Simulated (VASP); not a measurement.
```yaml
crystal:
  lattice:
    - [4.93588, 0.00000, 0.00000]
    - [0.00000, 4.93588, 0.00000]
    - [0.00000, 0.00000, 2.90017]
  atoms:
    - { symbol: Nb, position: [0.50000, 0.50000, 0.50000] }
    - { symbol: Nb, position: [0.00000, 0.00000, 0.00000] }
    - { symbol: O, position: [0.71216, 0.71216, 0.00000] }
    - { symbol: O, position: [0.28784, 0.28784, 0.00000] }
    - { symbol: O, position: [0.78784, 0.21216, 0.50000] }
    - { symbol: O, position: [0.21216, 0.78784, 0.50000] }
```

Computed with r2SCAN meta-GGA, VASP's PBE PAW potentials (set 64) (plane waves; VASP 6.6.1). Numerical set-up: 520 eV cut-off, 7×7×12 Γ-centred mesh, tetrahedra with Blöchl corrections, potentials Nb_sv O.

For a metal the tetrahedron method with Blöchl corrections gives inexact stress and forces.

Question: Estimate the energy per atom (σ→0), largest force, band gap (over mesh and band path) with the smallest direct gap where there is one.

Answer: 
```
Property                                                              Result
----------------------------------  ----------------------------------------
band gap (over mesh and band path)  none (metal, semimetal or under 0.01 eV)
energy per atom (σ→0)                                        -15.034 eV/atom
largest force                                                     0.079 eV/Å
```

The absolute energy has meaning only against runs of the same code, potentials and settings.

The structure comes from a computed database's NbO2 entry (P4_2/mnm); how it stands against other phases isn't given here. It was relaxed first.
